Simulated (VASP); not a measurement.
# Ru15C8 in VASP: single point with PBE+D3(BJ)

Aim: the single point of Ru15C8 with PBE+D3(BJ).

Program: VASP 6.6.1. These are calculated values, not measurements. Logs are shortened: lines on timing, memory, paths and dates and some standing lists are left out, and cuts for length are marked.

## (1) The slab as given

The cell holds a slab with vacuum, 23 atoms: a = 4.920 Å, b = 4.920 Å, c = 27.864 Å, α = 90.00°, β = 90.00°, γ = 120.00°.

The cell was built by a generator and needn't be a form met in nature.

## (2) Single point, PBE+D3(BJ)

INCAR

```
ALGO = Fast ; DIPOL = 0.5 0.5 0.518
EDIFF = 1E-6 ; ENCUT = 520
GGA = PE ; IDIPOL = 3
ISIF = 2 ; ISMEAR = 0
IVDW = 12 ; LASPH = True
LCHARG = True ; LDIPOL = True
LELF = True ; LREAL = Auto
LVACPOTAV = True ; LVHAR = True
LWAVE = False ; NBANDS = 138
NELM = 80 ; PREC = Accurate
SIGMA = 0.05
```

KPOINTS

```
k-points
0
Gamma
  9 9 1
```

POSCAR

```
Ru15C8
1.0
    4.9200000000      0.0000000000      0.0000000000
   -2.4600000000      4.2608449866      0.0000000000
    0.0000000000      0.0000000000     27.8640000000
Ru C
15 8
Direct
    0.0000000000      0.0000000000      0.2871088142
    0.3333333333      0.6666666667      0.2871088142
    0.6666666667      0.3333333333      0.2871088142
    0.3333333333      0.3333333333      0.3639463107
    0.6666666667      1.0000000000      0.3639463107
    0.0000000000      0.6666666667      0.3639463107
    0.0000000000      0.0000000000      0.4380638941
    0.3333333333      0.6666666667      0.4377830037
    0.6666666667      0.3333333333      0.4380638941
    0.3333333333      0.3344235815      0.5127962439
    0.6655764185      0.9989097519      0.5127962439
    0.0010902481      0.6666666667      0.5127962439
    0.0000000000      0.0000000000      0.5843978196
    0.3333333333      0.6666666667      0.5841695222
    0.6666666667      0.3333333333      0.5843978196
    0.0000000000      0.0000000000      0.6688483748
    0.1670388060      0.3346345762      0.6712035092
    0.0013012428      0.5003721393      0.6712035092
    0.1675957702      0.8329611940      0.6712035092
    0.4990708965     -0.0013012428      0.6712035092
    0.6666666667      0.3333333333      0.6688483748
    0.4996278607      0.5009291035      0.6712035092
    0.6653654238      0.8324042298      0.6712035092
```

Potentials or basis: VASP PAW PBE potentials, release 64 (Ru_pv, C).

Launch:

```
$ cat potpaw_PBE.64/Ru_pv/POTCAR potpaw_PBE.64/C/POTCAR > POTCAR
$ mpirun -np 1 vasp_std > vasp.out
```

OUTCAR:

```text
EDIFF = 1E-6
   ENCUT = 520
   GGA = PE
   ISIF = 2
   ISMEAR = 0
   IVDW = 12
   LASPH = True
   LREAL = Auto
   NELM = 80
   PREC = Accurate
 IVDW          = 12

 ion  position               nearest neighbor table
   1  0.000  0.000  0.287-   4 2.70   6 2.70   5 2.70   3 2.84   2 2.84   2 2.84   3 2.84   3 2.84
                             2 2.84
   2  0.333  0.667  0.287-   6 2.70   5 2.70   4 2.70   3 2.84   1 2.84   3 2.84   1 2.84   1 2.84
                             3 2.84
   3  0.667  0.333  0.287-   5 2.70   6 2.70   4 2.70   2 2.84   2 2.84   1 2.84   1 2.84   1 2.84
                             2 2.84
   4  0.333  0.333  0.364-   8 2.63   7 2.64   9 2.64   1 2.70   2 2.70   3 2.70   6 2.84   5 2.84
                             5 2.84   6 2.84   6 2.84   5 2.84
   5  0.667  0.000  0.364-   8 2.63   9 2.64   7 2.64   3 2.70   1 2.70   2 2.70   6 2.84   4 2.84
                             6 2.84   4 2.84   4 2.84   6 2.84
   6  0.000  0.667  0.364-   8 2.63   7 2.64   9 2.64   1 2.70   2 2.70   3 2.70   4 2.84   5 2.84
                             5 2.84   4 2.84   4 2.84   5 2.84
   7  0.000  0.000  0.438-   4 2.64   6 2.64   5 2.64  12 2.65  10 2.65  11 2.65   9 2.84   9 2.84
                             9 2.84   8 2.84   8 2.84   8 2.84
   8  0.333  0.667  0.438-   6 2.63   5 2.63   4 2.63  11 2.65  10 2.65  12 2.65   9 2.84   7 2.84
                             9 2.84   7 2.84   7 2.84   9 2.84
   9  0.667  0.333  0.438-   5 2.64   6 2.64   4 2.64  11 2.65  12 2.65  10 2.65   7 2.84   7 2.84
                             7 2.84   8 2.84   8 2.84   8 2.84
  10  0.333  0.334  0.513-  14 2.57  13 2.58  15 2.58   7 2.65   9 2.65   8 2.65  11 2.83  12 2.83
                            12 2.85  11 2.85  11 2.85  12 2.85
  11  0.666  0.999  0.513-  14 2.57  15 2.58  13 2.58   9 2.65   7 2.65   8 2.65  10 2.83  12 2.83
                            12 2.85  10 2.85  10 2.85  12 2.85
  12  0.001  0.667  0.513-  14 2.57  13 2.58  15 2.58   7 2.65   9 2.65   8 2.65  10 2.83  11 2.83
                            10 2.85  11 2.85  11 2.85  10 2.85
  13  0.000  0.000  0.584-  16 2.35  12 2.58  10 2.58  11 2.58  15 2.84  15 2.84  15 2.84  14 2.84
                            14 2.84  14 2.84
  14  0.333  0.667  0.584-  11 2.57  10 2.57  12 2.57  15 2.84  13 2.84  15 2.84  13 2.84  13 2.84
                            15 2.84
  15  0.667  0.333  0.584-  21 2.35  11 2.58  12 2.58  10 2.58  13 2.84  13 2.84  13 2.84  14 2.84
                            14 2.84  14 2.84
  16  0.000  0.000  0.669-  17 1.43  23 1.43  19 1.43  13 2.35
  17  0.167  0.335  0.671-  18 1.41  22 1.42  16 1.43
  18  0.001  0.500  0.671-  17 1.41  19 1.42  21 1.43
  19  0.168  0.833  0.671-  20 1.41  18 1.42  16 1.43
  20  0.499  0.999  0.671-  19 1.41  23 1.42  21 1.43
  21  0.667  0.333  0.669-  20 1.43  18 1.43  22 1.43  15 2.35
  22  0.500  0.501  0.671-  23 1.41  17 1.42  21 1.43
  23  0.665  0.832  0.671-  22 1.41  20 1.42  16 1.43

  LATTYP: Found a hexagonal cell.
 ALAT       =     4.9200000000
 C/A-ratio  =     5.6634146341

  Lattice vectors:

 A1 = (   4.9200000000,   0.0000000000,   0.0000000000)
 A2 = (  -2.4600000000,   4.2608449866,   0.0000000000)
 A3 = (   0.0000000000,   0.0000000000,  27.8640000000)

Analysis of symmetry for initial positions (statically):
=====================================================================
 Subroutine PRICEL returns:
 Original cell was already a primitive cell.

 Routine SETGRP: Setting up the symmetry group for a
 hexagonal supercell.

 Subroutine GETGRP returns: Found  6 space group operations
 (whereof  3 operations were pure point group operations)
 out of a pool of 24 trial point group operations.

The static configuration has the point symmetry C_3 .
 The point group associated with its full space group is C_3v.

Analysis of symmetry for dynamics (positions and initial velocities):
=====================================================================
 Subroutine PRICEL returns:
 Original cell was already a primitive cell.

 Routine SETGRP: Setting up the symmetry group for a
 hexagonal supercell.

 Subroutine GETGRP returns: Found  6 space group operations
 (whereof  3 operations were pure point group operations)
 out of a pool of 24 trial point group operations.

The dynamic configuration has the point symmetry C_3 .
 The point group associated with its full space group is C_3v.

 Subroutine INISYM returns: Found  6 space group operations
 (whereof  3 operations are pure point group operations),
 and found     1 'primitive' translations

----------------------------------------------------------------------------------------

                                     Primitive cell

  volume of cell :     584.1230

  direct lattice vectors                    reciprocal lattice vectors
     4.920000000  0.000000000  0.000000000     0.203252033  0.117347616  0.000000000
[... 85 lines left out ...]
  0.000000  0.000000  0.000000      1.000000
  0.111111  0.000000  0.000000      6.000000
  0.222222  0.000000  0.000000      6.000000
  0.333333  0.000000  0.000000      6.000000
  0.444444  0.000000  0.000000      6.000000
  0.111111  0.111111  0.000000      6.000000
  0.222222  0.111111  0.000000     12.000000
  0.333333  0.111111  0.000000     12.000000
  0.444444  0.111111  0.000000      6.000000
  0.222222  0.222222  0.000000      6.000000
  0.333333  0.222222  0.000000     12.000000
  0.333333  0.333333  0.000000      2.000000
   k-points           NKPTS =     12   k-points in BZ     NKDIM =     12   number of bands    NBANDS=    138
   number of dos      NEDOS =    301   number of ions     NIONS =     23
   total plane-waves  NPLWV = 336000
   dimension x,y,z NGX =    40 NGY =   40 NGZ =  210
   dimension x,y,z NGXF=    80 NGYF=   80 NGZF=  420
   ions per type =              15   8
   NGX,Y,Z   is equivalent  to a cutoff of  13.52, 13.52, 12.53 a.u.
   NGXF,Y,Z  is equivalent  to a cutoff of  27.03, 27.03, 25.06 a.u.
 SYSTEM =  unknown system
   PREC   = accura    normal or accurate (medium, high low for compatibility)
   ISTART =      0    job   : 0-new  1-cont  2-samecut
   ICHARG =      2    charge: 1-file 2-atom 10-const
   ISPIN  =      1    spin polarized calculation?
   LNONCOLLINEAR =      F non collinear calculations
   LSORBIT =      F    spin-orbit coupling
   LASPH  =      T    aspherical Exc in radial PAW
   ENCUT  =  520.0 eV  38.22 Ry    6.18 a.u.   9.15  9.15 51.81*2*pi/ulx,y,z
   NELM   =     80;   NELMIN=  2; NELMDL= -5     # of ELM steps
   EDIFF  = 0.1E-05   stopping-criterion for ELM
   LREAL  =      T    real-space projection
   EDIFFG = 0.1E-04   stopping-criterion for IOM
   NSW    =      0    number of steps for IOM
   IBRION =     -1    ionic relax: 0-MD 1-quasi-New 2-CG
   NFREE  =      0    steps in history (QN), initial steepest desc. (CG)
   ISIF   =      2    stress and relaxation
   ISYM   =      2    0-nonsym 1-usesym 2-fastsym
   POTIM  = 0.5000    time-step for ionic-motion
   TEBEG  =    0.0;   TEEND  =   0.0 temperature during run
   PSTRESS=    0.0 pullay stress
   NELECT =     242.0000    total number of electrons
   NUPDOWN=      -1.0000    fix difference up-down
   EMIN   =  10.00;   EMAX   =-10.00  energy-range for DOS
   EFERMI =   0.00;   METHOD = LEGACY
   ISMEAR =     0;   SIGMA  =   0.05  broadening in eV -4-tet -1-fermi 0-gaus
   EFERMI_NEDOS =   21; number of points for ismear=-14 and -15
   IALGO  =     68    algorithm
   IMIX   =      4    mixing-type and parameters
     AMIX     =   0.40;   BMIX     =  1.00
     AMIX_MAG =   1.60;   BMIX_MAG =  1.00
  volume/ion in A,a.u.               =      25.40       171.39
  Fermi-wavevector in a.u.,A,eV,Ry     =   1.220427  2.306273 20.265094  1.489442
  Thomas-Fermi vector in A             =   2.355645
   LORBIT       =      0    0 simple, 1 ext, 2 COOP (PROOUT), +10 PAW based schemes
   GGA     = PE    functional components
   LHFCALC =     F    Hartree Fock is set to
   AEXX    =    0.0000 exact exchange contribution
   IVDW    =    12    specifies the selected vdW correction
   LEPSILON=     F    determine dielectric tensor
   LRPA    =     F    only Hartree local field effects (RPA)
 non-spin polarized calculation
 RMM-DIIS sequential band-by-band and
 Gauss-broadening in eV      SIGMA  =   0.05
  energy-cutoff  :      520.00
  volume of cell :      584.12
 maximum number of plane-waves:     15765
 NGX is ok and might be reduce to    40
   NGX = 19   NGY = 19   NGZ =103

 dipolmoment           0.000000      0.000000      0.008547 electrons x Angstroem

 number of electron     242.0000005 magnetization

 dipolmoment           0.000000      0.000000     -0.191455 electrons x Angstroem

 Free energy of the ion-electron system (eV)
  ---------------------------------------------------
  ext. energy  EPLUGINS =         0.00000000
  ---------------------------------------------------
  free energy    TOTEN  =      -203.49204149 eV

  energy without entropy =     -203.46793556  energy(sigma->0) =     -203.47998852

 E-fermi :   3.0244     XC(G=0):  -6.8434

 val. band max:        3.0139360174   @ k =   0.1111   0.1111   0.0000
 cond. band min:       3.0272636512   @ k =   0.2222   0.0000   0.0000
 fundamental gap:      0.0133276338
 Fermi energy:         3.0244109412

 k-point     1 :       0.0000    0.0000    0.0000
  band No.  band energies     occupation
      1     -40.5657      2.00000
      2     -40.3824      2.00000
      3     -40.3671      2.00000
      4     -40.3524      2.00000
      5     -40.3524      2.00000
      6     -40.2701      2.00000
[... 1621 lines left out ...]
    132       3.6298      0.00000
    133       3.6432      0.00000
 [bands above 133 left out]

------------------------ aborting loop because EDIFF is reached ----------------------------------------

 Edisp (eV)   -8.41955

 E8    (eV) :    -3.7441

  FORCE on cell =-STRESS in cart. coord.  units (eV):
  Direction    XX          YY          ZZ          XY          YZ          ZX
  --------------------------------------------------------------------------------------
  -------------------------------------------------------------------------------------
  Total     -33.74069   -33.74069    -8.40112     0.00000     0.00000     0.00000
  in kB     -92.54656   -92.54656   -23.04324     0.00000     0.00000     0.00000
  external pressure =      -69.38 kB  Pullay stress =        0.00 kB

 VOLUME and BASIS-vectors are now :
 -----------------------------------------------------------------------------
  energy-cutoff  :      520.00
  volume of cell :      584.12
      direct lattice vectors                 reciprocal lattice vectors
     4.920000000  0.000000000  0.000000000     0.203252033  0.117347616  0.000000000
    -2.460000000  4.260844987  0.000000000     0.000000000  0.234695231  0.000000000
     0.000000000  0.000000000 27.864000000     0.000000000  0.000000000  0.035888602

 POSITION                                       TOTAL-FORCE (eV/Angst)
 -----------------------------------------------------------------------------------
      0.00000      0.00000      8.00000        -0.000000     -0.000000      1.332976
     -0.00000      2.84056      8.00000        -0.000000     -0.000000      1.218231
      2.46000      1.42028      8.00000        -0.000000     -0.000000      1.332976
      0.82000      1.42028     10.14100         0.013009     -0.022533     -1.310906
      3.28000      0.00000     10.14100         0.013009      0.022533     -1.310906
     -1.64000      2.84056     10.14100        -0.026019     -0.000000     -1.310906
[... 15 lines left out ...]
      1.22588      2.13438     18.70241         0.013573     -0.010338     -0.002158
      1.22588      3.54675     18.70241         0.013573      0.010338     -0.002158
 -----------------------------------------------------------------------------------
    total drift:                                0.000004     -0.000003     -0.008777

  FREE ENERGIE OF THE ION-ELECTRON SYSTEM (eV)
  ---------------------------------------------------
  free  energy   TOTEN  =      -211.9115893077 eV

  energy  without entropy=     -211.8874833761  energy(sigma->0) =     -211.89953634

 vacuum level on the upper side and lower side of the slab         6.355         8.007
```

It took 43 min on 1 thread of AMD EPYC 9R45 (Zen 5), shared host; peak memory 1 GiB.

Results:

```
Free energy                     : -211.9116 eV
Largest force                   : 1.333 eV/Å
Band gap on the k mesh          : none (metal or under the smearing width)
Dispersion energy per atom      : -0.366 eV
Work function of the upper face : 3.33 eV
Work function of the lower face : 4.98 eV
```

Forces in eV/Å, atoms in the order of the input:
```
Ru   0.000  0.000  1.333
Ru   0.000  0.000  1.218
Ru   0.000  0.000  1.333
Ru   0.013 -0.023 -1.311
Ru   0.013  0.023 -1.311
Ru  -0.026  0.000 -1.311
Ru   0.000  0.000  0.016
Ru   0.000  0.000  0.007
Ru   0.000  0.000  0.016
Ru   0.003 -0.005  0.005
Ru   0.003  0.005  0.005
Ru  -0.006  0.000  0.005
Ru   0.000  0.000 -0.012
Ru   0.000  0.000  0.009
Ru   0.000  0.000 -0.012
C    0.000  0.000  0.011
C    0.002 -0.017 -0.002
C   -0.016 -0.007 -0.002
C   -0.016  0.007 -0.002
C    0.002  0.017 -0.002
C    0.000  0.000  0.011
C    0.014 -0.010 -0.002
C    0.014  0.010 -0.002
```
